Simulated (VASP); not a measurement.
Level of theory: LDA (Ceperley-Alder, Perdew-Zunger), VASP's LDA PAW potentials (set 64) (plane waves; VASP).

The input files of a VASP run:

File KPOINTS:
```
Automatic mesh
0
Gamma
1 1 1
0 0 0
```

INCAR:
```
SYSTEM  =  VN
PREC  =  Accurate; ENCUT  =  400; LREAL  =  F
LASPH  =  T
EDIFF  =  1E-6; NELM  =  100; ALGO  =  Normal
LMAXMIX  =  4
ISMEAR  =  -1; SIGMA  =  0.1
ISIF  =  2
LWAVE  =  F; LCHARG  =  F
```

### POSCAR
```
VN
1
    0.0000000000     2.0836620000     2.0836620000
    2.0836620000     0.0000000000     2.0836620000
    2.0836620000     2.0836620000     0.0000000000
V N
1 1
Direct
  0.0000000000   0.0000000000   0.0000000000
  0.5000000000   0.5000000000   0.5000000000
```

POTCAR, in this order: V_sv N (LDA.64 set). Program: vasp_std.

Output

### OSZICAR
```
       N       E                     dE             d eps       ncg     rms          rms(c)
DAV:   1     0.143251040515E+03    0.14325E+03   -0.90535E+03    26   0.130E+03
DAV:   2    -0.693430377261E+01   -0.15019E+03   -0.13881E+03    31   0.370E+02
DAV:   3    -0.147120246468E+02   -0.77777E+01   -0.74004E+01    26   0.864E+01
DAV:   4    -0.148261724427E+02   -0.11415E+00   -0.11022E+00    31   0.979E+00
DAV:   5    -0.148296057080E+02   -0.34333E-02   -0.34329E-02    26   0.125E+00    0.201E+01
DAV:   6    -0.222038176936E+02   -0.73742E+01   -0.56405E+01    26   0.717E+01    0.403E+01
DAV:   7    -0.669974942582E+01    0.15504E+02   -0.10334E+02    26   0.572E+01    0.145E+01
DAV:   8    -0.303608715716E+01    0.36637E+01   -0.25058E+00    26   0.145E+01    0.395E+00
DAV:   9    -0.316900103447E+01   -0.13291E+00   -0.77551E-02    26   0.212E+00    0.905E+00
DAV:  10    -0.650850822840E+01   -0.33395E+01   -0.14150E+00    26   0.127E+01    0.324E+01
DAV:  11    -0.306746908320E+01    0.34410E+01   -0.24198E+01    26   0.129E+01    0.776E+00
DAV:  12    -0.311332625125E+01   -0.45857E-01   -0.97022E-02    26   0.269E+00    0.105E+01
DAV:  13    -0.298461815412E+01    0.12871E+00   -0.69705E-03    26   0.752E-01    0.542E+00
DAV:  14    -0.301772415489E+01   -0.33106E-01   -0.19151E-03    26   0.526E-01    0.720E+00
DAV:  15    -0.294669723561E+01    0.71027E-01   -0.66474E-03    26   0.495E-01    0.164E+00
DAV:  16    -0.294471370999E+01    0.19835E-02   -0.87504E-04    26   0.261E-01    0.351E-01
DAV:  17    -0.294542989303E+01   -0.71618E-03   -0.47063E-04    26   0.189E-01    0.698E-01
DAV:  18    -0.294483201087E+01    0.59788E-03   -0.10103E-04    26   0.118E-01    0.332E-01
DAV:  19    -0.294468640357E+01    0.14561E-03   -0.63673E-05    26   0.904E-02    0.216E-01
DAV:  20    -0.294461437844E+01    0.72025E-04   -0.50999E-05    26   0.816E-02    0.914E-02
DAV:  21    -0.294460666455E+01    0.77139E-05   -0.15125E-06    21   0.125E-02    0.460E-02
DAV:  22    -0.294460723799E+01   -0.57345E-06   -0.75011E-08    13   0.276E-03
   1 F= -.29446072E+01 E0= -.25686548E+01  d E =-.751905E+00
```

### OUTCAR
```
------------------------ aborting loop because EDIFF is reached ----------------------------------------
  FORCE on cell =-STRESS in cart. coord.  units (eV):
  Direction    XX          YY          ZZ          XY          YZ          ZX
  --------------------------------------------------------------------------------------
  Total       12.7493352     12.7493352     12.7493352      0.0000000     -0.0000000      0.0000000
  in kB     1128.9801668   1128.9801668   1128.9801668      0.0000000     -0.0000000      0.0000000
  external PRESSURE =    1128.9801668 kB  Pullay stress =       0.0000000 kB
  volume of cell :       18.09
      direct lattice vectors                 reciprocal lattice vectors
     0.000000000  2.083662000  2.083662000    -0.239962144  0.239962144  0.239962144
     2.083662000  0.000000000  2.083662000     0.239962144 -0.239962144  0.239962144
     2.083662000  2.083662000  0.000000000     0.239962144  0.239962144 -0.239962144
  FREE ENERGIE OF THE ION-ELECTRON SYSTEM (eV)
  ---------------------------------------------------
  free  energy   TOTEN  =        -2.9446072380 eV

  energy  without entropy=       -2.1927024392  energy(sigma->0) =       -2.56865484
```
(Selected blocks of OUTCAR.)

At this cut-off the stress carries a Pulay error, which pulls relaxed volumes low.

The structure is a typed VN crystal (Fm-3m). The cell was not relaxed at this level. The k-mesh is coarse (spacing up to 2.61 per Å, 2π included), so the numbers may not be converged in it. The run is one of a series of settings (KPOINTS 1×1×1 Γ-centred mesh against the base run), some of them coarse on purpose. The run is not spin-polarised, so no magnetic state was tried.
